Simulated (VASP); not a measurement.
## GaSe (space group P-6m2): computed properties

All values below come from PBEsol GGA, VASP's PBE PAW potentials (set 64) (plane waves; VASP).

space group: P-6m2 (187)
cell: a = b = 3.743 Å, c = 16.489 Å, α = β = 90.00°, γ = 120.00°
volume per atom: 25.01 Å³/atom
band gap (over mesh and band path): 1.11 eV
smallest direct gap (over mesh and band path): 1.11 eV
band-edge character: direct, Γ to Γ
density: 4.94 g/cm³

```cif
data_Ga4Se4
_chemical_formula_sum 'Ga4 Se4'
_space_group_name_H-M_alt 'P-6m2'
_space_group_IT_number 187
_space_group_name_Hall 'P -6 2'
_cell_length_a 3.74306
_cell_length_b 3.74306
_cell_length_c 16.48878
_cell_angle_alpha 90.000
_cell_angle_beta 90.000
_cell_angle_gamma 120.000
loop_
_atom_site_label
_atom_site_type_symbol
_atom_site_symmetry_multiplicity
_atom_site_Wyckoff_symbol
_atom_site_fract_x
_atom_site_fract_y
_atom_site_fract_z
_atom_site_occupancy
Ga1 Ga 2 g 0.00000 0.00000 0.07360 1
Ga2 Ga 2 i 0.66667 0.33333 0.42641 1
Se1 Se 2 i 0.66667 0.33333 0.14483 1
Se2 Se 2 h 0.33333 0.66667 0.35518 1
```

Without a dispersion term in the relaxation, distances and binding between the weakly bound layers, chains or molecules are unreliable, and so is what depends on them.

The structure comes from a computed database's GaSe entry (P-6m2); how it stands against other phases isn't given here. It was relaxed first. Symmetry was kept, so distortions that lower it aren't found.
